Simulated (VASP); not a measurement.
Data:

```xyz
2
Lattice="3.3415 0.0000 0.0000 0.0000 3.3415 0.0000 0.0000 0.0000 3.3415" Properties=species:S:1:pos:R:3 pbc="T T T"
Hf     0.1200     0.0500     0.0000
Ge     1.6708     1.6708     1.6708
```

The numbers are results of PBE GGA, VASP's PBE PAW potentials (set 64) (plane waves; VASP), not measurements. Run with 400 eV cut-off, 8×8×8 Γ-centred mesh, first-order Methfessel-Paxton smearing of 0.10 eV, potentials Hf_pv Ge_d.

Problem. The ions are relaxed. Which structure does the run end with?

Solution. 
```xyz
2
Lattice="3.3415 0.0000 0.0000 0.0000 3.3415 0.0000 0.0000 0.0000 3.3415" Properties=species:S:1:pos:R:3 pbc="T T T"
Hf     0.0597     0.0250     0.0000
Ge     1.7310     1.6958     1.6708
```
Space group Pm-3m (221), at a tolerance of 0.03 Å.

Problem. How much energy does the relaxation gain?

Solution. The energy (σ→0) changes by -18.0 meV/atom, in 6 ionic steps.

The structure was generated: HfGe was put into the CsCl type (Pm-3m), which need not be its known phase. This run relaxes the ions in a fixed cell. Hf starts off its ideal site, which leaves only a mirror plane normal to z, and the relaxation restores the CsCl arrangement. Distortions that break this mirror or need a larger cell aren't tested.
